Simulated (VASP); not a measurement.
# A VASP study of Mn2Ga2S5 (PBEsol + U): structure first, properties next, part 3 of 8

Wanted: the relaxed cell of Mn2Ga2S5 and its properties. The start is a computed cell from the Materials Project.

VASP 6.6.1; PBEsol, DFT+U (Mn d 3 eV), spin-polarised from a ferromagnetic start; plane waves and PAW (Mn_pv, Ga_d, S).

Still holding for the runs below: The magnetic state follows from one typed start and may not be the lowest. The bonds form layers, held to each other by dispersion, which PBEsol lacks, so the spacing between them is unreliable. The valence top and the conduction bottom belong to opposite spins.

So far, gap on the k-mesh (eV): step 2 (full relaxation (PBEsol + U)) 0.103. The relaxed cell has a = 3.678, c = 15.342 Å (conventional setting).

### 3. Second relaxation

The basis stayed that of the start cell while the cell moved. A rerun from the cell reached resets it; the error of the finite cutoff stays.

INCAR

```
SYSTEM = Mn2Ga2S5
PREC = Accurate
ENCUT = 400
EDIFF = 1E-06
NELM = 100
ISMEAR = 0
SIGMA = 0.05
LREAL = .FALSE.
ALGO = Normal
GGA = PS
NBANDS = 60
ISPIN = 2
MAGMOM = 4 4 0 0 0 0 0 0 0
LDAU = .TRUE.
LDAUTYPE = 2
LDAUL = 2 -1 -1
LDAUU = 3 0 0
LDAUJ = 0 0 0
LDAUPRINT = 1
LASPH = .TRUE.
LMAXMIX = 4
LORBIT = 11
LWAVE = .FALSE.
LCHARG = .FALSE.
KPAR = 8
IBRION = 2
NSW = 60
ISIF = 3
EDIFFG = -0.01
```

POSCAR

```
Mn2Ga2S5
1.0
    3.6778439483      0.0000000000      0.0000000000
   -1.8389219742      3.1851062904      0.0000000000
    0.0000000000      0.0000000000     15.3422073142
Mn Ga S
2 2 5
Direct
    0.3333333300      0.6666666700      0.4015852320
    0.6666666700      0.3333333300      0.5984147680
    0.3333333300      0.6666666700      0.8282288098
    0.6666666700      0.3333333300      0.1717711902
    0.0000000000      0.0000000000      0.5000000000
    0.3333333300      0.6666666700      0.6855393776
    0.6666666700      0.3333333300      0.3144606224
    0.3333333300      0.6666666700      0.1062598604
    0.6666666700      0.3333333300      0.8937401396
```

KPOINTS

```
Automatic mesh
0
Gamma
6 6 2
0 0 0
```

Potentials, in the order of the species: Mn_pv, Ga_d and S (PBE family, release 64).

The run is started by

```
$ mpirun -np 8 vasp_std
```

What it wrote:

```text
[banner, memory and clock lines left out]
running    8 mpi-ranks, on    1 nodes
 distrk:  each k-point on    1 cores,    8 groups
 distr:  one band on    1 cores,    1 groups

 POSCAR found type information on POSCAR MnGaS
 POSCAR found :  3 types and       9 ions
 [... a notice as in an earlier step ...]

 [... a notice as in an earlier step ...]

 LDA part: xc-table for (Slater+PW92), standard interpolation
 POSCAR, INCAR and KPOINTS ok, starting setup
 FFT: planning ... GRIDC
 FFT: planning ... GRID_SOFT
 FFT: planning ... GRID
 WAVECAR not read
 entering main loop
       N       E                     dE             d eps       ncg     rms          rms(c)
DAV:   1     0.809970614490E+03    0.80997E+03   -0.33653E+04  3940   0.149E+03
DAV:   2     0.775592973954E+02   -0.73241E+03   -0.67641E+03  3560   0.476E+02
DAV:   3    -0.435628404850E+02   -0.12112E+03   -0.11739E+03  3876   0.156E+02
DAV:   4    -0.517162931249E+02   -0.81535E+01   -0.80611E+01  4176   0.428E+01
DAV:   5    -0.519994754723E+02   -0.28318E+00   -0.28246E+00  4208   0.786E+00    0.215E+01
DAV:   6    -0.511668592181E+02    0.83262E+00   -0.27122E+01  3932   0.379E+01    0.225E+01
DAV:   7    -0.513430862292E+02   -0.17623E+00   -0.33903E+00  3876   0.115E+01    0.126E+01
DAV:   8    -0.511347955505E+02    0.20829E+00   -0.62913E-01  4452   0.765E+00    0.671E+00
DAV:   9    -0.512192930739E+02   -0.84498E-01   -0.39598E-01  4688   0.392E+00    0.197E+00
DAV:  10    -0.512281788307E+02   -0.88858E-02   -0.16687E-01  3992   0.285E+00    0.105E+00
DAV:  11    -0.512370570952E+02   -0.88783E-02   -0.14063E-02  4340   0.534E-01    0.582E-01
DAV:  12    -0.512446653419E+02   -0.76082E-02   -0.54128E-03  3880   0.283E-01    0.322E-01
DAV:  13    -0.512472112069E+02   -0.25459E-02   -0.10662E-03  4360   0.195E-01    0.197E-01
DAV:  14    -0.512483683213E+02   -0.11571E-02   -0.36106E-04  4124   0.101E-01    0.132E-01
DAV:  15    -0.512493257112E+02   -0.95739E-03   -0.73908E-04  3820   0.105E-01    0.512E-02
DAV:  16    -0.512493860091E+02   -0.60298E-04   -0.67681E-05  4372   0.308E-02    0.265E-02
DAV:  17    -0.512494049152E+02   -0.18906E-04   -0.17929E-05  3556   0.201E-02    0.149E-02
DAV:  18    -0.512494069358E+02   -0.20206E-05   -0.37706E-06  3728   0.105E-02    0.711E-03
DAV:  19    -0.512494073783E+02   -0.44245E-06   -0.77397E-07  2256   0.356E-03
   1 F= -.51249407E+02 E0= -.51249270E+02  d E =-.512494E+02  mag=     9.9967
 curvature:   0.00 expect dE= 0.000E+00 dE for cont linesearch  0.000E+00
 trial: gam= 0.00000 g(F)=  0.202E-04 g(S)=  0.103E-04 ort = 0.000E+00 (trialstep = 0.100E+01)
 search vector abs. value=  0.305E-04
 bond charge predicted
       N       E                     dE             d eps       ncg     rms          rms(c)
DAV:   1    -0.512494530369E+02   -0.46101E-04   -0.31640E-03  4012   0.233E-01    0.457E-02
DAV:   2    -0.512494428435E+02    0.10193E-04   -0.18438E-04  4048   0.762E-02    0.244E-02
DAV:   3    -0.512494381658E+02    0.46777E-05   -0.15235E-05  4808   0.194E-02    0.147E-02
DAV:   4    -0.512494353404E+02    0.28253E-05   -0.30570E-06  3480   0.956E-03    0.757E-03
DAV:   5    -0.512494349328E+02    0.40761E-06   -0.12909E-06  2580   0.670E-03
   2 F= -.51249435E+02 E0= -.51249296E+02  d E =-.275546E-04  mag=     9.9963
[... from here on, the cycles between the ionic steps are left out ...]
   3 F= -.51249486E+02 E0= -.51249346E+02  d E =-.789919E-04  mag=     9.9962
   4 F= -.51249451E+02 E0= -.51249308E+02  d E =-.439243E-04  mag=     9.9961
   5 F= -.51249495E+02 E0= -.51249355E+02  d E =-.879769E-04  mag=     9.9961
   6 F= -.51249506E+02 E0= -.51249365E+02  d E =-.110932E-04  mag=     9.9961
   7 F= -.51249536E+02 E0= -.51249389E+02  d E =-.403530E-04  mag=     9.9960
   8 F= -.51249584E+02 E0= -.51249427E+02  d E =-.884683E-04  mag=     9.9957
   9 F= -.51249635E+02 E0= -.51249459E+02  d E =-.139323E-03  mag=     9.9950
  10 F= -.51249690E+02 E0= -.51249519E+02  d E =-.554959E-04  mag=     9.9951
  11 F= -.51249824E+02 E0= -.51249667E+02  d E =-.188980E-03  mag=     9.9956
  12 F= -.51249941E+02 E0= -.51249812E+02  d E =-.306666E-03  mag=     9.9964
  13 F= -.51249980E+02 E0= -.51249851E+02  d E =-.385138E-04  mag=     9.9965
  14 F= -.51250059E+02 E0= -.51249924E+02  d E =-.117333E-03  mag=     9.9964
  15 F= -.51250063E+02 E0= -.51249920E+02  d E =-.122068E-03  mag=     9.9961
  16 F= -.51250087E+02 E0= -.51249949E+02  d E =-.146005E-03  mag=     9.9961
  17 F= -.51250121E+02 E0= -.51249980E+02  d E =-.337927E-04  mag=     9.9961
  18 F= -.51250176E+02 E0= -.51250031E+02  d E =-.887604E-04  mag=     9.9960
  19 F= -.51250183E+02 E0= -.51250036E+02  d E =-.957284E-04  mag=     9.9959
 curvature:  -8.31 expect dE=-0.639E-03 dE for cont linesearch -0.127E-05
 trial: gam= 0.40601 g(F)=  0.250E-04 g(S)=  0.519E-04 ort = 0.146E-04 (trialstep = 0.560E+00)
 search vector abs. value=  0.319E-03
 bond charge predicted
       N       E                     dE             d eps       ncg     rms          rms(c)
DAV:   1    -0.512501811230E+02    0.19930E-05   -0.91166E-03  4204   0.641E-01    0.759E-02
DAV:   2    -0.512502291155E+02   -0.47992E-04   -0.97961E-04  3900   0.188E-01    0.353E-02
DAV:   3    -0.512502205087E+02    0.86067E-05   -0.56250E-05  4876   0.453E-02    0.241E-02
DAV:   4    -0.512502160078E+02    0.45009E-05   -0.71010E-06  4304   0.144E-02    0.146E-02
DAV:   5    -0.512502140184E+02    0.19894E-05   -0.26378E-06  3272   0.111E-02    0.521E-03
DAV:   6    -0.512502140565E+02   -0.38124E-07   -0.14280E-06  2164   0.638E-03
  20 F= -.51250214E+02 E0= -.51250071E+02  d E =-.309785E-04  mag=     9.9961
 trial-energy change:   -0.000031  1 .order   -0.000032   -0.000046   -0.000019
 step:   0.9349(harm=  0.9349)  dis= 0.00167  next Energy=   -51.250222 (dE=-0.387E-04)
 reached required accuracy - stopping structural energy minimisation
```

Elapsed: 6.1 min, on 8 MPI ranks of AMD EPYC 7R13 (Zen 3), shared host; peak memory 3 GiB; 47 min of CPU time.

From OUTCAR (step 3):

```text
  LATTYP: Found a hexagonal cell.
 ALAT       =     3.6778439483
 C/A-ratio  =     4.1715221010

The static configuration has the point symmetry D_3d.

 Found     14 irreducible k-points:

   ENCUT  =  400.0 eV  29.40 Ry    5.42 a.u.   6.00  6.00 25.02*2*pi/ulx,y,z

   NELECT =      82.0000    total number of electrons

atom =   1  type =  1  l = 2

 onsite density matrix

spin component  1

  0.9314  0.0000  0.0000  0.0104 -0.0000
  0.0000  0.9433  0.0000 -0.0000  0.0104
  0.0000  0.0000  0.9231  0.0000  0.0000
  0.0104 -0.0000  0.0000  0.9433 -0.0000
 -0.0000  0.0104  0.0000 -0.0000  0.9314

spin component  2

  0.0462  0.0000  0.0000  0.0384  0.0000
  0.0000  0.0739  0.0000 -0.0000  0.0384
  0.0000  0.0000  0.0152  0.0000  0.0000
  0.0384 -0.0000  0.0000  0.0739 -0.0000
  0.0000  0.0384  0.0000 -0.0000  0.0462

 occupancies and eigenvectors

  o =  0.0152  v =  0.0000  0.0000  0.0000  0.0000  0.0000 -0.0000  0.0000  1.0000  0.0000 -0.0000      0.0000  0.0000  0.0000  0.0000  0.0000  0.0000  0.0000  0.0000  0.0000  0.0000
  o =  0.0193  v =  0.0000  0.0000  0.0000  0.0000  0.0000 -0.6665  0.3335 -0.0000  0.4682 -0.4747      0.0000  0.0000  0.0000  0.0000  0.0000  0.0000  0.0000  0.0000  0.0000  0.0000
  o =  0.0193  v =  0.0000  0.0000  0.0000  0.0000  0.0000  0.4747  0.4682  0.0000 -0.3335 -0.6665      0.0000  0.0000  0.0000  0.0000  0.0000  0.0000  0.0000  0.0000  0.0000  0.0000
  o =  0.1008  v =  0.0000  0.0000  0.0000  0.0000  0.0000 -0.4684 -0.4743 -0.0000 -0.6668 -0.3332      0.0000  0.0000  0.0000  0.0000  0.0000  0.0000  0.0000  0.0000  0.0000  0.0000
  o =  0.1008  v =  0.0000  0.0000  0.0000  0.0000  0.0000  0.3332 -0.6668  0.0000  0.4743 -0.4684      0.0000  0.0000  0.0000  0.0000  0.0000  0.0000  0.0000  0.0000  0.0000  0.0000
  o =  0.9231  v = -0.0000  0.0000  1.0000  0.0000 -0.0000  0.0000  0.0000  0.0000  0.0000  0.0000      0.0000  0.0000  0.0000  0.0000  0.0000  0.0000  0.0000  0.0000  0.0000  0.0000
  o =  0.9254  v = -0.7051  0.2906 -0.0000  0.4084 -0.5017  0.0000  0.0000  0.0000  0.0000  0.0000      0.0000  0.0000  0.0000  0.0000  0.0000  0.0000  0.0000  0.0000  0.0000  0.0000
  o =  0.9254  v =  0.5017  0.4084  0.0000 -0.2906 -0.7051  0.0000  0.0000  0.0000  0.0000  0.0000      0.0000  0.0000  0.0000  0.0000  0.0000  0.0000  0.0000  0.0000  0.0000  0.0000
  o =  0.9493  v = -0.4084 -0.5017 -0.0000 -0.7050 -0.2906  0.0000  0.0000  0.0000  0.0000  0.0000      0.0000  0.0000  0.0000  0.0000  0.0000  0.0000  0.0000  0.0000  0.0000  0.0000
  o =  0.9493  v =  0.2906 -0.7050  0.0000  0.5017 -0.4084  0.0000  0.0000  0.0000  0.0000  0.0000      0.0000  0.0000  0.0000  0.0000  0.0000  0.0000  0.0000  0.0000  0.0000  0.0000

atom =   2  type =  1  l = 2

 onsite density matrix

spin component  1

spin component  2

 occupancies and eigenvectors

  o =  0.0152  v =  0.0000  0.0000  0.0000  0.0000  0.0000 -0.0000  0.0000  1.0000  0.0000 -0.0000      0.0000  0.0000  0.0000  0.0000  0.0000  0.0000  0.0000  0.0000  0.0000  0.0000
  o =  0.0193  v =  0.0000  0.0000  0.0000  0.0000  0.0000 -0.6653  0.3346 -0.0000  0.4674 -0.4764      0.0000  0.0000  0.0000  0.0000  0.0000  0.0000  0.0000  0.0000  0.0000  0.0000
  o =  0.0193  v =  0.0000  0.0000  0.0000  0.0000  0.0000  0.4764  0.4674  0.0000 -0.3346 -0.6653      0.0000  0.0000  0.0000  0.0000  0.0000  0.0000  0.0000  0.0000  0.0000  0.0000
  o =  0.1008  v =  0.0000  0.0000  0.0000  0.0000  0.0000 -0.4683 -0.4745 -0.0000 -0.6667 -0.3333      0.0000  0.0000  0.0000  0.0000  0.0000  0.0000  0.0000  0.0000  0.0000  0.0000
  o =  0.1008  v =  0.0000  0.0000  0.0000  0.0000  0.0000  0.3333 -0.6667  0.0000  0.4745 -0.4683      0.0000  0.0000  0.0000  0.0000  0.0000  0.0000  0.0000  0.0000  0.0000  0.0000
  o =  0.9231  v = -0.0000  0.0000  1.0000  0.0000 -0.0000  0.0000  0.0000  0.0000  0.0000  0.0000      0.0000  0.0000  0.0000  0.0000  0.0000  0.0000  0.0000  0.0000  0.0000  0.0000
  o =  0.9254  v = -0.7050  0.2906 -0.0000  0.4084 -0.5017  0.0000  0.0000  0.0000  0.0000  0.0000      0.0000  0.0000  0.0000  0.0000  0.0000  0.0000  0.0000  0.0000  0.0000  0.0000
  o =  0.9254  v =  0.5017  0.4084  0.0000 -0.2906 -0.7050  0.0000  0.0000  0.0000  0.0000  0.0000      0.0000  0.0000  0.0000  0.0000  0.0000  0.0000  0.0000  0.0000  0.0000  0.0000
  o =  0.9493  v = -0.4084 -0.5017 -0.0000 -0.7050 -0.2906  0.0000  0.0000  0.0000  0.0000  0.0000      0.0000  0.0000  0.0000  0.0000  0.0000  0.0000  0.0000  0.0000  0.0000  0.0000
  o =  0.9493  v =  0.2906 -0.7050  0.0000  0.5017 -0.4084  0.0000  0.0000  0.0000  0.0000  0.0000      0.0000  0.0000  0.0000  0.0000  0.0000  0.0000  0.0000  0.0000  0.0000  0.0000

 E-fermi :   5.4146

 spin component 1
 k-point     1 :       0.0000    0.0000    0.0000
  band No.  band energies     occupation
    ...
     42       3.9774      1.00000
     43       4.6266      1.00000
     44       4.6266      1.00000
     45       5.3517      0.96229
     46       5.3517      0.96229
     47       5.4970      0.00987
     48       6.0057      0.00000
     49       8.2126      0.00000
     50       8.8327      0.00000
     51       9.1401      0.00000
    ...

 k-point     2 :       0.1667    0.0000    0.0000
  band No.  band energies     occupation
    ...
     42       3.7365      1.00000
     43       3.8968      1.00000
     44       4.3894      1.00000
     45       4.4320      1.00000
     46       5.2593      0.99999
     47       6.6322      0.00000
     48       6.8645      0.00000
     49       8.4012      0.00000
     50       8.6585      0.00000
     51       9.2780      0.00000
    ...

 k-point     3 :       0.3333    0.0000    0.0000
  band No.  band energies     occupation
    ...
     42       3.0166      1.00000
     43       3.3044      1.00000
     44       4.0707      1.00000
     45       4.1979      1.00000
     46       5.2292      1.00000
     47       6.3705      0.00000
     48       6.6191      0.00000
     49       7.4665      0.00000
     50       8.2098      0.00000
     51       8.7728      0.00000
    ...

 k-point     4 :       0.5000    0.0000    0.0000
  band No.  band energies     occupation
    ...
     42       2.4982      1.00000
     43       2.8058      1.00000
     44       3.8789      1.00000
     45       4.5804      1.00000
     46       5.2418      1.00000
     47       6.0134      0.00000
     48       6.4254      0.00000
     49       6.9004      0.00000
     50       7.6442      0.00000
     51       8.2922      0.00000
    ...

  Total        0.0288325      0.0288325     -0.0094174     -0.0000000      0.0000000      0.0000000
  in kB        0.2583885      0.2583885     -0.0843959     -0.0000000      0.0000000      0.0000000
  external PRESSURE =       0.1441270 kB  Pullay stress =       0.0000000 kB

  energy-cutoff  :      400.00
  volume of cell :      178.78
      direct lattice vectors                 reciprocal lattice vectors
     3.677773789  0.000000000  0.000000000     0.271903618  0.156983627 -0.000000000
    -1.838886894  3.185045530  0.000000000    -0.000000000  0.313967254 -0.000000000
    -0.000000000  0.000000000 15.262254884    -0.000000000 -0.000000000  0.065521118

 POSITION                                       TOTAL-FORCE (eV/Angst)
 -----------------------------------------------------------------------------------
     -0.00000      2.12336      6.12114         0.000000     -0.000000     -0.004086
      1.83889      1.06168      9.14112        -0.000000      0.000000      0.004086
     -0.00000      2.12336     12.66840        -0.000000      0.000000      0.002999
      1.83889      1.06168      2.59386         0.000000     -0.000000     -0.002999
     -0.00000      0.00000      7.63113        -0.000000     -0.000000     -0.000000
     -0.00000      2.12336     10.47886        -0.000000      0.000000      0.002511
      1.83889      1.06168      4.78339         0.000000     -0.000000     -0.002511
     -0.00000      2.12336      1.58879        -0.000000      0.000000      0.004164
      1.83889      1.06168     13.67346         0.000000     -0.000000     -0.004164
 -----------------------------------------------------------------------------------
    total drift:                                0.000000      0.000000      0.000000

  FREE ENERGIE OF THE ION-ELECTRON SYSTEM (eV)
  ---------------------------------------------------
  free  energy   TOTEN  =       -51.2502140565 eV

  energy  without entropy=      -51.2499287356  energy(sigma->0) =      -51.25007140

 total charge
# of ion       s       p       d       tot
------------------------------------------
    1        0.233   6.195   4.909  11.336
    2        0.233   6.195   4.909  11.336
    3        0.832   0.770  10.057  11.659
    4        0.832   0.770  10.057  11.659
    5        1.319   2.422   0.000   3.741
    6        1.319   2.435   0.000   3.755
    7        1.319   2.435   0.000   3.755
    8        1.338   2.355   0.000   3.692
    9        1.338   2.355   0.000   3.692
--------------------------------------------------
tot          8.762  25.931  29.932  64.626

 magnetization (x)
# of ion       s       p       d       tot
------------------------------------------
    1        0.041   0.037   4.407   4.485
    2        0.041   0.037   4.407   4.485
    3        0.012   0.010   0.004   0.026
    4        0.012   0.010   0.004   0.026
    5        0.021   0.066   0.000   0.087
    6        0.016   0.033   0.000   0.048
    7        0.016   0.033   0.000   0.048
    8        0.001   0.017   0.000   0.018
    9        0.001   0.017   0.000   0.018
--------------------------------------------------
tot          0.161   0.259   8.822   9.242

[... 4 parts as in an earlier step ...]

[... 11 further parts left out ...]
```

CONTCAR:

```
Mn2Ga2S5
   1.00000000000000
     3.6777737885890360    0.0000000000000017    0.0000000000000000
    -1.8388868943445162    3.1850455303079790    0.0000000000000000
    -0.0000000000000000    0.0000000000000002   15.2622548841425232
  Mn              Ga              S
     2     2     5
Direct
     0.3333333300000021    0.6666666699999979    0.4010638603569336
     0.6666666699999979    0.3333333300000021    0.5989361396430661
     0.3333333300000021    0.6666666699999979    0.8300474442925031
     0.6666666699999979    0.3333333300000021    0.1699525557074971
     0.0000000000000000    0.0000000000000000    0.5000000000000000
     0.3333333300000021    0.6666666699999979    0.6865869167868999
     0.6666666699999979    0.3333333300000021    0.3134130832131002
     0.3333333300000021    0.6666666699999979    0.1040994500953487
     0.6666666699999979    0.3333333300000021    0.8959005499046513
```

Step by step:

```csv
step,energy less that of the first step (eV),largest force (eV/Å),pressure (GPa),volume (Å³)
1,0.0000,0.0101,0.00,179.72
2,0.0000,0.0111,-0.02,179.73
3,-0.0001,0.0154,-0.03,179.76
4,0.0000,0.0234,-0.09,179.82
5,-0.0001,0.0176,-0.05,179.78
6,-0.0001,0.0160,-0.05,179.77
7,-0.0001,0.0114,-0.04,179.74
8,-0.0002,0.0145,-0.03,179.68
9,-0.0002,0.0212,-0.01,179.57
10,-0.0003,0.0194,0.00,179.52
11,-0.0004,0.0111,0.03,179.36
12,-0.0005,0.0322,0.08,179.06
13,-0.0006,0.0301,0.04,179.04
14,-0.0007,0.0243,0.04,179.01
15,-0.0007,0.0279,-0.03,178.94
16,-0.0007,0.0200,-0.03,178.97
17,-0.0007,0.0179,0.00,178.93
18,-0.0008,0.0153,0.03,178.80
19,-0.0008,0.0147,0.03,178.76
20,-0.0008,0.0042,0.01,178.78
```

| conventional cell, symmetrised | before | after | change |
| --- | --- | --- | --- |
| a (Å) | 3.678 | 3.678 | -0.0 % |
| b (Å) | 3.678 | 3.678 | -0.0 % |
| c (Å) | 15.342 | 15.262 | -0.5 % |
| volume (Å³/atom) | 19.97 | 19.86 | -0.5 % |

The atoms that moved most (Å, as changes of fractional coordinates times the final cell):

```csv
atom,dx,dy,dz,length
S9,0.000,0.000,0.033,0.033
S8,0.000,0.000,-0.033,0.033
Ga4,0.000,0.000,-0.028,0.028
Ga3,0.000,0.000,0.028,0.028
S7,0.000,0.000,-0.016,0.016
S6,0.000,0.000,0.016,0.016
Mn1,0.000,0.000,-0.008,0.008
Mn2,0.000,0.000,0.008,0.008
```

The relaxed structure:

```xyz
9
Lattice="3.6778 0.0000 0.0000 -1.8389 3.1850 0.0000 0.0000 0.0000 15.2623" Properties=species:S:1:pos:R:3 pbc="T T T"
Mn    0.0000    2.1234    6.1211
Mn    1.8389    1.0617    9.1411
Ga    0.0000    2.1234   12.6684
Ga    1.8389    1.0617    2.5939
S     0.0000    0.0000    7.6311
S     0.0000    2.1234   10.4789
S     1.8389    1.0617    4.7834
S     0.0000    2.1234    1.5888
S     1.8389    1.0617   13.6735
```

Numbers from this step:

```
free energy (TOTEN)                             : -51.2502 eV
energy at zero smearing                         : -51.2501 eV
Fermi energy                                    : 5.415 eV
pressure                                        : 0.01441 GPa
least direct gap on the k-mesh, within one spin : 0.1453 eV
SCF cycles over all ionic steps                 : 133
gap on the k-mesh                               : 0.1006 eV
```

It ends with a largest force of 0.004 eV/Å and a pressure of 0.01 GPa.

(Part 3 of 8 ends here.)

[Lines on the potential files, build, host, timing and source positions are cut from VASP's logs without a mark.]

[Logs are printed without paths, hosts, clocks, repeated set-up lines and the standing remarks that a program may print on its own settings, such as how far it seeks lower states.]

[Hosts, paths, dates, database ids (printed as entryN), source tags and the programs' standing remarks are cut or masked in the printed files.]

[A measured line is paired with the nearest computed mode of its activity, which favours agreement.]

[In band tables of VASP the shares of atoms and orbitals are scaled to a sum of 1 inside the atoms' spheres.]
